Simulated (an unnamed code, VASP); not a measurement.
# Cross-check of ZrSe2 (1T-ZrSe2 monolayer) between VASP and the unnamed code, part 2 of 2

Wanted: the spread between two codes on one cell, functional and k mesh. Of the first pair: The structure shown is the start of the unnamed-code relaxation below; VASP solves that cell, so the two are compared at the walk's first step.

VASP 6.6.1 and the unnamed code.

So far: Starting point; the unnamed code: relaxation, PBE; VASP: single point, PBE, start cell, pair 1.

## Step 3: VASP: single point, PBE, start cell, pair 1 (continued)

Level of this step: PBE; plane waves and PAW (Se, Zr_sv) (VASP).

Numbers of over 12 decimals in the logs are rounded to 6 here.

From OUTCAR (step 3):

```text
ion  position               nearest neighbor table
   1  0.667  0.333  0.293-   3 2.79   3 2.80   3 2.80
   2  0.333  0.667  0.406-   3 2.79   3 2.80   3 2.80
   3  0.000  0.000  0.349-   1 2.79   2 2.79   1 2.80   1 2.80   2 2.80   2 2.80

  LATTYP: Found a hexagonal cell.
 ALAT       =     3.8000000000
 C/A-ratio  =     8.0859715789

 Subroutine GETGRP returns: Found 12 space group operations
 (whereof  6 operations were pure point group operations)

The static configuration has the point symmetry C_3v.
 The point group associated with its full space group is D_3d.

 Found     12 irreducible k-points:

   k-points           NKPTS =     12   k-points in BZ     NKDIM =     12   number of bands    NBANDS=     18

   dimension x,y,z NGX =    28 NGY =   28 NGZ =  200
   dimension x,y,z NGXF=    56 NGYF=   56 NGZF=  400

   ENCUT  =  400.0 eV  29.40 Ry    5.42 a.u.   6.20  6.20 50.11*2*pi/ulx,y,z

   NELECT =      24.0000    total number of electrons

 k-points in reciprocal lattice and weights: Automatic mesh
   0.00000000  0.00000000  0.00000000       0.012
   0.11111111  0.00000000  0.00000000       0.074
   0.22222222  0.00000000  0.00000000       0.074
   0.33333333  0.00000000  0.00000000       0.074
   0.44444444  0.00000000  0.00000000       0.074
   0.11111111  0.11111111  0.00000000       0.074
   0.22222222  0.11111111  0.00000000       0.148
   0.33333333  0.11111111  0.00000000       0.148
   0.44444444  0.11111111  0.00000000       0.074
   0.22222222  0.22222222  0.00000000       0.074
   0.33333333  0.22222222  0.00000000       0.148
   0.33333333  0.33333333  0.00000000       0.025

 dipolmoment           0.000000      0.000000      0.000006 electrons x Angstroem

 average (electrostatic) potential at core
       1 -61.1527       2 -61.1527       3 -88.3196

 E-fermi :  -3.4342

 k-point     1 :       0.0000    0.0000    0.0000
  band No.  band energies     occupation
    ...
      8      -5.5577      2.00000
      9      -5.5577      2.00000
     10      -4.8837      2.00000
     11      -3.4835      1.45685
     12      -3.4835      1.45684
     13      -2.4456      0.00000
     14      -2.4456      0.00000
     15      -2.3080      0.00000
     16       0.2598      0.00000
     17       0.2598      0.00000
    ...

 k-point     2 :       0.1111    0.0000    0.0000
  band No.  band energies     occupation
    ...
      8      -5.9742      2.00000
      9      -5.5174      2.00000
     10      -4.5890      2.00000
     11      -4.3640      2.00000
     12      -3.8352      1.99934
     13      -2.5014      0.00000
     14      -2.0801      0.00000
     15      -1.9797      0.00000
     16      -0.1999      0.00000
     17       0.2260      0.00000
    ...

 k-point     3 :       0.2222    0.0000    0.0000
  band No.  band energies     occupation
    ...
      8      -6.4624      2.00000
      9      -5.6696      2.00000
     10      -5.4727      2.00000
     11      -4.5398      2.00000
     12      -4.2676      2.00000
     13      -2.8067      0.00001
     14      -1.6001      0.00000
     15      -1.5592      0.00000
     16      -0.3451      0.00000
     17       0.2552      0.00000
    ...

  Total       -2.0589252     -2.0589258     -4.6111863      0.0000000      0.0000000      0.0000000
  in kB       -8.5849438     -8.5849462    -19.2269127      0.0000000      0.0000000      0.0000000
  external PRESSURE =     -12.1322676 kB  Pullay stress =       0.0000000 kB

  energy-cutoff  :      400.00
  volume of cell :      384.25
      direct lattice vectors                 reciprocal lattice vectors
     3.800000000  0.000000000  0.000000000     0.263157895  0.151934260  0.000000000
    -1.900000000  3.290897000  0.000000000     0.000000000  0.303868520  0.000000000
     0.000000000  0.000000000 30.726692000     0.000000000  0.000000000  0.032544994

 POSITION                                       TOTAL-FORCE (eV/Angst)
 -----------------------------------------------------------------------------------
      1.90000      1.09697      9.00000         0.000000      0.000000      1.319597
      0.00000      2.19393     12.46335        -0.000000     -0.000000     -1.319597
      0.00000      0.00000     10.73167         0.000000      0.000000     -0.000000
 -----------------------------------------------------------------------------------
    total drift:                                0.000000      0.000000      0.000067

  FREE ENERGIE OF THE ION-ELECTRON SYSTEM (eV)
  ---------------------------------------------------
  free  energy   TOTEN  =       -19.3900751664 eV

  energy  without entropy=      -19.3862668838  energy(sigma->0) =      -19.38817103

 vacuum level on the upper side and lower side of the slab         1.981         1.981

 total charge
# of ion       s       p       d       tot
------------------------------------------
    1        1.467   2.336   0.022   3.825
    2        1.467   2.336   0.022   3.825
    3        2.158   5.992   1.372   9.522
--------------------------------------------------
tot          5.091  10.664   1.417  17.172

[... 3 further parts left out ...]
```

## Step 4: Side by side

Known differences besides the potentials themselves: the unnamed code cuts the interaction across the vacuum, VASP repeats the sheet with a dipole correction (LDIPOL); the data sets hold 44 valence electrons in the unnamed code (on its default PAW (the set named soft_2) files) and 24 in VASP; the cutoff is 420 eV in the unnamed code and 400 eV in VASP. Total energies have different zeros and are not compared.

Forces (eV/Å; atoms numbered as in POSCAR):

```csv
atom,"unnamed code x, y, z","VASP x, y, z"
Se1,"0.000, 0.000, 1.332","0.000, 0.000, 1.320"
Se2,"0.000, 0.000, -1.332","0.000, 0.000, -1.320"
Zr3,"0.000, 0.000, 0.000","0.000, 0.000, 0.000"
```

The forces differ by 5.9 meV/Å r.m.s., which is 1.0 % of the r.m.s. force of 0.622 eV/Å (both taken over all components). Where the cell holds vacuum, a pressure given here is an average over it and none of the material.

## Step 5: unnamed code: relaxation, PBE

This run makes the geometry at which the two programs are then compared.

The structure compared here is the end of the unnamed-code relaxation.

This is the run of step 2 again, met here at its other cell.

## Step 6: VASP: single point, PBE, relaxed cell, pair 2

The same cell, functional, mesh and smearing now go to VASP, with its own data sets.

INCAR reads:

```
SYSTEM = ZrSe2
PREC = Accurate
ENCUT = 400
EDIFF = 1E-06
NELM = 120
ISMEAR = -1
SIGMA = 0.05
LREAL = .FALSE.
ALGO = Normal
GGA = PE
NBANDS = 18
LASPH = .TRUE.
LORBIT = 11
LWAVE = .FALSE.
LCHARG = .FALSE.
ISIF = 2
LDIPOL = .TRUE.
IDIPOL = 3
DIPOL = 0.5 0.5 0.349
LVHAR = .TRUE.
GGA_COMPAT = .FALSE.
EFERMI = MIDGAP
NELMDL = -8
```

POSCAR reads:

```
ZrSe2
1.0
    3.8001249395      0.0000000000      0.0000000000
   -1.9000624698      3.2910047352      0.0000000000
    0.0000000000      0.0000000000     30.7266923364
Se Zr
2 1
Direct
    0.6666666667      0.3333333333      0.2977859461
    0.3333333333      0.6666666667      0.4007385138
    0.0000000000      0.0000000000      0.3492622299
```

KPOINTS reads:

```
Automatic mesh
0
Gamma
9 9 1
0 0 0
```

PAW data sets: Se and Zr_sv (PBE family, release 64).

The run is started by

```console
mpirun -np 1 vasp_std
```

Output:

```text
[... set-up lines as in an earlier step ...]
 entering main loop
       N       E                     dE             d eps       ncg     rms          rms(c)
DAV:   1     0.119803550426E+03    0.11980E+03   -0.90002E+03   608   0.766E+02
DAV:   2    -0.522290955489E+01   -0.12503E+03   -0.12240E+03   570   0.182E+02
DAV:   3    -0.210887699557E+02   -0.15866E+02   -0.15842E+02   820   0.542E+01
DAV:   4    -0.212941078963E+02   -0.20534E+00   -0.20499E+00   616   0.720E+00
[...]
DAV:  23    -0.195926266304E+02   -0.41904E-05   -0.14989E-07   428   0.899E-04    0.111E-04
DAV:  24    -0.195926277438E+02   -0.11134E-05   -0.17940E-08   392   0.416E-04    0.160E-04
DAV:  25    -0.195926284394E+02   -0.69561E-06   -0.74376E-09   356   0.275E-04
   1 F= -.19592628E+02 E0= -.19592485E+02  d E =-.287117E-03
```

OUTCAR, selected parts (step 6):

```text
  Total        0.0033961      0.0033961      0.0072575     -0.0000000      0.0000000      0.0000000
  in kB        0.0141594      0.0141594      0.0302590     -0.0000000      0.0000000      0.0000000
  external PRESSURE =       0.0195259 kB  Pullay stress =       0.0000000 kB

 POSITION                                       TOTAL-FORCE (eV/Angst)
 -----------------------------------------------------------------------------------
      1.90006      1.09700      9.14998        -0.000000      0.000000     -0.016010
     -0.00000      2.19400     12.31337         0.000000     -0.000000      0.016010
      0.00000      0.00000     10.73167        -0.000000     -0.000000     -0.000000
 -----------------------------------------------------------------------------------
    total drift:                                0.000000      0.000000      0.000026

  FREE ENERGIE OF THE ION-ELECTRON SYSTEM (eV)
  ---------------------------------------------------
  free  energy   TOTEN  =       -19.5926284394 eV

  energy  without entropy=      -19.5923413221  energy(sigma->0) =      -19.59248488

[... 1 part as in an earlier step ...]

[... 2 further parts left out ...]
[key lines of the parts left out:]
E-fermi :  -3.4176
```

## Step 7: Differences

What differs besides the data sets and the points named for the pairs above, as far as they apply: the data sets hold 44 valence electrons in the unnamed code (on its default PAW (the set named soft_2) files) and 24 in VASP. Total energies have different zeros and are not compared.

Both answers:

```csv
quantity,unnamed code,VASP,difference
gap on the k mesh (eV),0.527,0.526,+0.001
```

The largest component of a force difference here is 18 meV/Å. A gap on the mesh is an upper bound, since the band edges may lie between its points. Where the cell holds vacuum, a pressure given here is an average over it and none of the material.

## Step 8: Summary of results

```json
{
  "r.m.s. force difference (single point, PBE, start cell, pair 1)": "0.95 % of the r.m.s. force",
  "difference in gap on the k mesh (single point, PBE, relaxed cell, pair 2)": "9.5e-4 eV",
  "r.m.s. force difference (single point, PBE, relaxed cell, pair 2)": "8.3 meV/Å"
}
```

**Reading.** The r.m.s. force difference is 8.3 meV/Å (single point, PBE, relaxed cell, pair 2), within the 12 meV/Å picked in this series as the mark of a large difference. The data sets hold unlike numbers of valence electrons (44 in the unnamed code and 24 in VASP), so part of the differences may come from the potentials. Such differences can come from data sets, numerical settings and the points named under the comparisons, not from the functional's error against experiment.

[Lines on the potential files, build, host, timing and source positions are cut from VASP's logs without a mark.]

[Logs are printed without paths, hosts, clocks, repeated set-up lines and the standing remarks that a program may print on its own settings, such as how far it seeks lower states.]

[Hosts, paths, dates, database ids (printed as entryN), source tags and the programs' standing remarks are cut or masked in the printed files.]

[VASP runs that did not converge can be left out without a line of their own.]
